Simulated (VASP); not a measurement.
Cr (bcc, AFM order) is relaxed at rising pressure, each step from the one before. Symmetry mostly holds the structure type, and other phases were not tried. The k-mesh is the same at all pressures.

Here is the system:

```xyz
2
Lattice="2.8657 0.0000 0.0000 0.0000 2.8657 0.0000 0.0000 0.0000 2.8657" Properties=species:S:1:pos:R:3 pbc="T T T"
Cr     0.0000     0.0000     0.0000
Cr     1.4328     1.4328     1.4328
```
Starting moments (μB, in the order of the record's atoms Cr Cr): 1.0 -1.0.

Calculation: PBE GGA, VASP's PBE PAW potentials (set 64) (plane waves; VASP). Numerical set-up: 500 eV cut-off, 13×13×13 Γ-centred mesh, first-order Methfessel-Paxton smearing of 0.10 eV, potentials Cr_pv.

```tsv
P (GPa)	V (Å³/atom)	H − H(0) (eV/atom)	space group	gap on the mesh (eV)	k-mesh
0	11.77	0.000	Im-3m	0.00	13×13×13
5	11.48	0.363	Im-3m	0.00	13×13×13
10	___	___	Im-3m	0.00	13×13×13
20	___	___	Im-3m	0.00	13×13×13
30	10.49	2.070	Im-3m	0.00	13×13×13
45	10.11	3.034	Im-3m	0.00	13×13×13
```

Q: Some entries are withheld; supply them.

A: 
- 20, V (Å³/atom): 10.82
- 20, H − H(0) (eV/atom): 1.406
- 10, V (Å³/atom): 11.24
- 10, H − H(0) (eV/atom): 0.718

Pressures at which the relaxation failed are left out.

The compound is Cr in the bcc, AFM order structure. Each step started from antiferromagnetic moments of 1.0 μB; at 20 GPa they had shrunk to 0.255 μB per atom. Other spin orders were not tried in this run.
